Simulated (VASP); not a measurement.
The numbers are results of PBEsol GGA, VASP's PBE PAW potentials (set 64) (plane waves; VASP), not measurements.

VASP ran on this input.

**KPOINTS**
```
k-points along high-symmetry lines
15
Line-mode
Reciprocal
  0.000000   0.000000   0.000000 ! GAMMA
 -0.500000  -0.500000   0.000000 ! X

 -0.500000  -0.500000   0.000000 ! X
 -0.375000  -0.375000   0.250000 ! U

 -0.375000  -0.000000   0.375000 ! K
  0.000000   0.000000   0.000000 ! GAMMA

  0.000000   0.000000   0.000000 ! GAMMA
  0.000000   0.000000   0.500000 ! L

  0.000000   0.000000   0.500000 ! L
 -0.500000  -0.250000   0.250000 ! W

 -0.500000  -0.250000   0.250000 ! W
 -0.500000  -0.500000   0.000000 ! X
```

### POSCAR
```
InSb
1
    0.0000000000     3.2592004841     3.2592004841
    3.2592004841     0.0000000000     3.2592004841
    3.2592004841     3.2592004841     0.0000000000
In Sb
1 1
Direct
  0.0000000000   0.0000000000   0.0000000000
  0.2500000000   0.2500000000   0.2500000000
```

**INCAR**
```
LCHARG=F
LWAVE=F
ISMEAR=0
SIGMA=0.05   # width (eV)
LREAL=F
EDIFF=1E-7   # SCF stop (eV)
LASPH=T   # aspherical one-centre terms
SYSTEM=InSb
LMAXMIX=4
GGA=PS
ENCUT=400   # plane-wave cut-off (eV)
ICHARG=11
PREC=Accurate
LORBIT=11
NELM=100   # most electronic steps
ALGO=Normal   # blocked Davidson
```

POTCAR, in this order: In_d Sb (PBE.64 set). Program: vasp_std. Read from the step before: CHGCAR.

The run wrote:

**OSZICAR**
```
       N       E                     dE             d eps       ncg     rms          rms(c)
DAV:   1     0.102747407644E+03    0.10275E+03   -0.69612E+03  2345   0.113E+03
DAV:   2     0.496798105933E+00   -0.10225E+03   -0.99742E+02  2490   0.280E+02
DAV:   3    -0.624170545661E+01   -0.67385E+01   -0.66594E+01  3015   0.817E+01
DAV:   4    -0.642346774076E+01   -0.18176E+00   -0.18126E+00  2949   0.160E+01
DAV:   5    -0.643068425246E+01   -0.72165E-02   -0.72161E-02  3316   0.245E+00
DAV:   6    -0.643091940403E+01   -0.23515E-03   -0.23515E-03  3116   0.401E-01
DAV:   7    -0.643092537544E+01   -0.59714E-05   -0.59716E-05  3370   0.617E-02
DAV:   8    -0.643092547584E+01   -0.10041E-06   -0.99636E-07  2974   0.859E-03
DAV:   9    -0.643092547680E+01   -0.95179E-09   -0.16249E-08  1870   0.140E-03
   1 F= -.64309255E+01 E0= -.64293996E+01  d E =-.305166E-02
```

File OUTCAR:
```
 val. band max:        4.7718071681   @ k =   0.0000   0.0000   0.0000

 cond. band min:       5.0320663270   @ k =   0.0000   0.0000   0.0357



 k-point     1 :       0.0000    0.0000    0.0000
  band No.  band energies     occupation
      1      -9.7299      2.00000
      2      -9.7299      2.00000
      3      -9.7299      2.00000
      4      -9.6483      2.00000
      5      -9.6483      2.00000
      6      -5.8629      2.00000
      7       4.4081      2.00000
      8       4.7718      1.44879
      9       4.7718      1.44879
     10       4.7718      1.44879
     11       7.7052      0.00000
     12       7.7052      0.00000
     13       7.7052      0.00000

 k-point     2 :      -0.0357   -0.0357    0.0000
  band No.  band energies     occupation
      1      -9.7310      2.00000
      2      -9.7294      2.00000
      3      -9.7294      2.00000
      4      -9.6485      2.00000
      5      -9.6482      2.00000
      6      -5.8476      2.00000
      7       4.0416      2.00000
      8       4.7149      1.97267
      9       4.7149      1.97267
     10       5.1330      0.00000
     11       7.6422      0.00000
     12       7.7811      0.00000
     13       7.7811      0.00000

 k-point     3 :      -0.0714   -0.0714    0.0000
  band No.  band energies     occupation
      1      -9.7341      2.00000
      2      -9.7279      2.00000
      3      -9.7279      2.00000
      4      -9.6490      2.00000
      5      -9.6479      2.00000
      6      -5.8020      2.00000
      7       3.5402      2.00000
      8       4.5607      2.00000
      9       4.5607      2.00000
     10       5.6136      0.00000
     11       7.4810      0.00000
     12       7.9919      0.00000
     13       7.9919      0.00000

 k-point     4 :      -0.1071   -0.1071    0.0000
  band No.  band energies     occupation
      1      -9.7392      2.00000
      2      -9.7255      2.00000
      3      -9.7255      2.00000
      4      -9.6499      2.00000
...
```

The density is held fixed in this step, so its total energy and stress have no physical meaning. Unless said otherwise, spin-orbit coupling is left out, though it shifts the bands of the heavy elements here.

The compound is InSb in the zinc blende structure. It was relaxed first. The two band edges printed in OUTCAR don't bound a real gap: bands 8 to 10 are degenerate at Γ and only partly filled, so the gap is zero at this level.
